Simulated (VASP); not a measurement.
# CdS in VASP: single point with PBE

Aim: the single point of CdS with PBE.

All numbers are computed with VASP 6.6.1; they aren't measurements. Logs are shortened: lines on timing, memory, paths and dates and some standing lists are left out, and cuts for length are marked.

**1. The slab as given**

The cell holds a slab with vacuum, 2 atoms: a = 4.250 Å, b = 4.250 Å, c = 15.000 Å, α = 90.00°, β = 90.00°, γ = 120.00°.

The cell was built by a generator and needn't be a form met in nature.

**2. Single point, PBE**

INCAR

```
  PREC = Accurate
  ENCUT = 520
  EDIFF = 1E-6
  ISMEAR = -1
  SIGMA = 0.05
  LREAL = F
  LASPH = T
  NELM = 100
  ALGO = Normal
  ISIF = 2
  LWAVE = F
  LCHARG = F
  LDIPOL = T
  IDIPOL = 3
  DIPOL = 0.5 0.5 0.500
  GGA = PE
  NBANDS = 16
```

KPOINTS

```
regular mesh
0
Gamma
  6 6 1
```

POSCAR

```
CdS
1.0
    4.2500000000      0.0000000000      0.0000000000
   -2.1250000000      3.6806079661      0.0000000000
    0.0000000000      0.0000000000     15.0000000000
S Cd
1 1
Direct
    0.6666666667      0.3333333333      0.5000000000
    0.3333333333      0.6666666667      0.5000000000
```

Potentials or basis: VASP PAW PBE potentials, release 64 (S, Cd).

Launch:

```
cat potpaw_PBE.64/S/POTCAR potpaw_PBE.64/Cd/POTCAR > POTCAR
mpirun -np 1 vasp_std > vasp.out
```

OUTCAR:

```text
PREC = Accurate
   ENCUT = 520
   EDIFF = 1E-6
   ISMEAR = -1
   LREAL = F
   LASPH = T
   NELM = 100
   ISIF = 2
   GGA = PE

 ion  position               nearest neighbor table
   1  0.667  0.333  0.500-   2 2.45   2 2.45   2 2.45
   2  0.333  0.667  0.500-   1 2.45   1 2.45   1 2.45

  LATTYP: Found a hexagonal cell.
 ALAT       =     4.2500000000
 C/A-ratio  =     3.5294117647

  Lattice vectors:

 A1 = (   4.2500000000,   0.0000000000,   0.0000000000)
 A2 = (  -2.1250000000,   3.6806079661,   0.0000000000)
 A3 = (   0.0000000000,   0.0000000000,  15.0000000000)

Analysis of symmetry for initial positions (statically):
=====================================================================
 Subroutine PRICEL returns:
 Original cell was already a primitive cell.

 Routine SETGRP: Setting up the symmetry group for a
 hexagonal supercell.

 Subroutine GETGRP returns: Found 12 space group operations
 (whereof 12 operations were pure point group operations)
 out of a pool of 24 trial point group operations.

The static configuration has the point symmetry D_3h.

Analysis of symmetry for dynamics (positions and initial velocities):
=====================================================================
 Subroutine PRICEL returns:
 Original cell was already a primitive cell.

 Routine SETGRP: Setting up the symmetry group for a
 hexagonal supercell.

 Subroutine GETGRP returns: Found 12 space group operations
 (whereof 12 operations were pure point group operations)
 out of a pool of 24 trial point group operations.

The dynamic configuration has the point symmetry D_3h.

 Subroutine INISYM returns: Found 12 space group operations
 (whereof 12 operations are pure point group operations),
 and found     1 'primitive' translations

----------------------------------------------------------------------------------------

                                     Primitive cell

  volume of cell :     234.6388

  direct lattice vectors                    reciprocal lattice vectors
     4.250000000  0.000000000  0.000000000     0.235294118  0.135847122  0.000000000
    -2.125000000  3.680607966  0.000000000     0.000000000  0.271694244  0.000000000
     0.000000000  0.000000000 15.000000000     0.000000000  0.000000000  0.066666667

  length of vectors
     4.250000000  4.250000000 15.000000000     0.271694244  0.271694244  0.066666667

  position of ions in fractional coordinates (direct lattice)
     0.666666667  0.333333333  0.500000000
     0.333333333  0.666666667  0.500000000

  ion indices of the primitive-cell ions
   primitive index   ion index
                 1           1
                 2           2

----------------------------------------------------------------------------------------

 KPOINTS: regular mesh

Automatic generation of k-mesh.
 Grid dimensions read from file:
 generate k-points for:    6    6    1

 Generating k-lattice:

  Cartesian coordinates                     Fractional coordinates (reciprocal lattice)
     0.039215686  0.022641187  0.000000000     0.166666667  0.000000000  0.000000000
     0.000000000  0.045282374  0.000000000     0.000000000  0.166666667  0.000000000
     0.000000000  0.000000000  0.066666667     0.000000000  0.000000000  1.000000000

  Length of vectors
     0.045282374  0.045282374  0.066666667

  Shift w.r.t. Gamma in fractional coordinates (k-lattice)
     0.000000000  0.000000000  0.000000000

 Subroutine IBZKPT returns following result:
 ===========================================

 Found      7 irreducible k-points:

 Following reciprocal coordinates:
            Coordinates               Weight
  0.000000  0.000000  0.000000      1.000000
  0.166667  0.000000  0.000000      6.000000
  0.333333  0.000000  0.000000      6.000000
  0.500000  0.000000  0.000000      3.000000
  0.166667  0.166667  0.000000      6.000000
  0.333333  0.166667  0.000000     12.000000
  0.333333  0.333333  0.000000      2.000000
   k-points           NKPTS =      7   k-points in BZ     NKDIM =      7   number of bands    NBANDS=     16
   number of dos      NEDOS =    301   number of ions     NIONS =      2
   total plane-waves  NPLWV = 114688
   dimension x,y,z NGX =    32 NGY =   32 NGZ =  112
   dimension x,y,z NGXF=    64 NGYF=   64 NGZF=  224
   ions per type =               1   1
   NGX,Y,Z   is equivalent  to a cutoff of  12.52, 12.52, 12.41 a.u.
   NGXF,Y,Z  is equivalent  to a cutoff of  25.03, 25.03, 24.83 a.u.
 SYSTEM =  unknown system
   PREC   = accura    normal or accurate (medium, high low for compatibility)
   ISTART =      0    job   : 0-new  1-cont  2-samecut
   ICHARG =      2    charge: 1-file 2-atom 10-const
   ISPIN  =      1    spin polarized calculation?
   LNONCOLLINEAR =      F non collinear calculations
   LSORBIT =      F    spin-orbit coupling
   LASPH  =      T    aspherical Exc in radial PAW
   ENCUT  =  520.0 eV  38.22 Ry    6.18 a.u.   7.90  7.90 27.89*2*pi/ulx,y,z
   NELM   =    100;   NELMIN=  2; NELMDL= -5     # of ELM steps
   EDIFF  = 0.1E-05   stopping-criterion for ELM
   LREAL  =      F    real-space projection
   EDIFFG = 0.1E-04   stopping-criterion for IOM
   NSW    =      0    number of steps for IOM
   IBRION =     -1    ionic relax: 0-MD 1-quasi-New 2-CG
   NFREE  =      0    steps in history (QN), initial steepest desc. (CG)
   ISIF   =      2    stress and relaxation
   ISYM   =      2    0-nonsym 1-usesym 2-fastsym
   POTIM  = 0.5000    time-step for ionic-motion
   TEBEG  =    0.0;   TEEND  =   0.0 temperature during run
   PSTRESS=    0.0 pullay stress
   NELECT =      18.0000    total number of electrons
   NUPDOWN=      -1.0000    fix difference up-down
   EMIN   =  10.00;   EMAX   =-10.00  energy-range for DOS
[... 5 lines left out ...]
     AMIX     =   0.40;   BMIX     =  1.00
     AMIX_MAG =   1.60;   BMIX_MAG =  1.00
  volume/ion in A,a.u.               =     117.32       791.71
  Fermi-wavevector in a.u.,A,eV,Ry     =   0.695610  1.314512  6.583493  0.483873
  Thomas-Fermi vector in A             =   1.778430
   LORBIT       =      0    0 simple, 1 ext, 2 COOP (PROOUT), +10 PAW based schemes
   GGA     = PE    functional components
   LHFCALC =     F    Hartree Fock is set to
   AEXX    =    0.0000 exact exchange contribution
   IVDW    =     0    specifies the selected vdW correction
   LEPSILON=     F    determine dielectric tensor
   LRPA    =     F    only Hartree local field effects (RPA)
 non-spin polarized calculation
  energy-cutoff  :      520.00
  volume of cell :      234.64
 maximum number of plane-waves:      6338
 NGX is ok and might be reduce to    32
   NGX = 15   NGY = 15   NGZ = 55

 number of electron      18.0000002 magnetization

 dipolmoment           0.000000      0.000000     -0.000000 electrons x Angstroem

 Free energy of the ion-electron system (eV)
  ---------------------------------------------------
  ext. energy  EPLUGINS =         0.00000000
  ---------------------------------------------------
  free energy    TOTEN  =        -5.64506445 eV

  energy without entropy =       -5.64506444  energy(sigma->0) =       -5.64506444

 E-fermi :  -3.5047     XC(G=0):  -2.6755

 val. band max:       -4.3433649428   @ k =   0.0000   0.0000   0.0000
 cond. band min:      -2.7096999458   @ k =   0.0000   0.0000   0.0000
 fundamental gap:      1.6336649970
 Fermi energy:        -3.5047245793

 k-point     1 :       0.0000    0.0000    0.0000
  band No.  band energies     occupation
      1     -15.9932      2.00000
      2     -12.0105      2.00000
      3     -12.0105      2.00000
      4     -11.4907      2.00000
      5     -11.4907      2.00000
      6     -11.2738      2.00000
[... 8 lines left out ...]
     15       2.6155      0.00000
     16       2.7685      0.00000

 k-point     2 :       0.1667    0.0000    0.0000
  band No.  band energies     occupation
      1     -15.9090      2.00000
      2     -11.9693      2.00000
      3     -11.9402      2.00000
      4     -11.5197      2.00000
      5     -11.4949      2.00000
      6     -11.2451      2.00000
[... 8 lines left out ...]
     15       2.7258      0.00000
     16       3.3841      0.00000

 k-point     3 :       0.3333    0.0000    0.0000
  band No.  band energies     occupation
      1     -15.7389      2.00000
      2     -11.8266      2.00000
      3     -11.7895      2.00000
      4     -11.5752      2.00000
      5     -11.5031      2.00000
      6     -11.1676      2.00000
[... 8 lines left out ...]
     15       3.5895      0.00000
     16       4.9046      0.00000

 k-point     4 :       0.5000    0.0000    0.0000
  band No.  band energies     occupation
      1     -15.6537      2.00000
      2     -11.7177      2.00000
      3     -11.7082      2.00000
      4     -11.6017      2.00000
      5     -11.5071      2.00000
      6     -11.0972      2.00000
[... 8 lines left out ...]
     15       4.2985      0.00000
     16       4.6704      0.00000

 k-point     5 :       0.1667    0.1667    0.0000
  band No.  band energies     occupation
      1     -15.7816      2.00000
      2     -11.9046      2.00000
      3     -11.8013      2.00000
      4     -11.5579      2.00000
      5     -11.5048      2.00000
      6     -11.1846      2.00000
[... 8 lines left out ...]
     15       3.1212      0.00000
     16       4.7751      0.00000

 k-point     6 :       0.3333    0.1667    0.0000
  band No.  band energies     occupation
      1     -15.6540      2.00000
      2     -11.7909      2.00000
      3     -11.6816      2.00000
      4     -11.5921      2.00000
      5     -11.5170      2.00000
      6     -11.0480      2.00000
[... 8 lines left out ...]
     15       4.1904      0.00000
     16       4.3041      0.00000

 k-point     7 :       0.3333    0.3333    0.0000
  band No.  band energies     occupation
      1     -15.6118      2.00000
      2     -11.7537      2.00000
      3     -11.6819      2.00000
      4     -11.5930      2.00000
      5     -11.5314      2.00000
      6     -10.9192      2.00000
[... 8 lines left out ...]
     15       4.6929      0.00000
     16       4.8076      0.00000

------------------------ aborting loop because EDIFF is reached ----------------------------------------

 vacuum level on the upper side and lower side of the slab       (xc-potential included)        -0.105        -0.105

  FORCE on cell =-STRESS in cart. coord.  units (eV):
  Direction    XX          YY          ZZ          XY          YZ          ZX
  --------------------------------------------------------------------------------------
  -------------------------------------------------------------------------------------
  Total        0.1568383      0.1568383     -0.0102985     -0.0000000      0.0000000      0.0000000
  in kB        1.0709347      1.0709347     -0.0703207     -0.0000000      0.0000000      0.0000000
  external PRESSURE =       0.6905162 kB  Pullay stress =       0.0000000 kB

 VOLUME and BASIS-vectors are now :
 -----------------------------------------------------------------------------
  energy-cutoff  :      520.00
  volume of cell :      234.64
      direct lattice vectors                 reciprocal lattice vectors
     4.250000000  0.000000000  0.000000000     0.235294118  0.135847122  0.000000000
    -2.125000000  3.680607966  0.000000000     0.000000000  0.271694244  0.000000000
     0.000000000  0.000000000 15.000000000     0.000000000  0.000000000  0.066666667

 POSITION                                       TOTAL-FORCE (eV/Angst)
 -----------------------------------------------------------------------------------
      2.12500      1.22687      7.50000        -0.000000      0.000000      0.000000
     -0.00000      2.45374      7.50000         0.000000     -0.000000      0.000000
 -----------------------------------------------------------------------------------
    total drift:                               -0.000001      0.000000     -0.000000

  FREE ENERGIE OF THE ION-ELECTRON SYSTEM (eV)
  ---------------------------------------------------
  free  energy   TOTEN  =        -5.6450644497 eV

  energy  without entropy=       -5.6450644375  energy(sigma->0) =       -5.64506444

 vacuum level on the upper side and lower side of the slab         1.358         1.358
```

Run time: 30 s. Hardware: 1 thread of AMD EPYC 7R13 (Zen 3), shared host; peak memory 0.29 GiB.

Results:

| Quantity | Value |
| --- | --- |
| Free energy | -5.6451 eV |
| Band gap on the k mesh | 1.63 eV, direct |

Levels at points of the mesh, in eV from the valence-band top:
```csv
k point,band 7,band 8,band 9,band 10,band 11,band 12
"(0.00, 0.00, 0.00)",-1.19,0.00,0.00,1.63,5.19,5.31
"(0.50, 0.00, 0.00)",-3.59,-1.31,-0.23,3.80,4.63,7.15
```
